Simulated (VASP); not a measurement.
A convergence study with VASP on MnAs (NiAs type): one setting is varied, all else stays as given below, so the limit is that of these other settings.

```xyz
4
Lattice="1.8600 -3.2216 0.0000 1.8600 3.2216 0.0000 0.0000 0.0000 5.7000" Properties=species:S:1:pos:R:3 pbc="T T T"
Mn     0.0000     0.0000     2.8500
Mn     0.0000     0.0000     0.0000
As     1.8600     1.0739     1.4250
As     1.8600    -1.0739     4.2750
```
Starting moments (μB, in the order of the record's atoms Mn Mn As As): 3.6 3.6 0.0 0.0.

Level of theory: PBE GGA, VASP's PBE PAW potentials (set 64) (plane waves; VASP 6.6.1). The tightest run used: 550 eV cut-off, 15×15×8 Monkhorst-Pack mesh, first-order Methfessel-Paxton smearing of 0.10 eV, potentials Mn_pv As.

The moments were started parallel, and other spin orders were not tried in this run.

```csv
setting,E (eV/atom),pressure (GPa),moment (μB),irreducible k-points
1×1×1 mesh,-4.5549,-11.00,4.635,1
2×2×1 mesh,-7.1911,-7.86,6.001,2
3×3×2 mesh,-7.0650,-3.27,6.667,3
4×4×2 mesh,-7.0590,-5.40,6.005,6
5×5×3 mesh,-7.0469,-2.86,6.558,10
6×6×3 mesh,-7.0578,-3.55,6.352,24
7×7×4 mesh,-7.0490,-3.68,6.351,16
```

Question: These are the cheaper rows. Estimate the results at 15×15×8 mesh, and how far the last row shown lies from them.

Answer: 
| quantity | tightest run | last row shown is off by |
|---|---|---|
| E (eV/atom) | -7.0542 | 0.0052 |
| pressure (GPa) | -3.65 | -0.04 |
| moment (μB) | 6.333 | 0.018 |

Left out are rungs that failed or repeat a setting and relaxations that didn't move; long series are thinned to 24 rows.

The compound is MnAs in the NiAs type structure. The cell was not relaxed at this level.
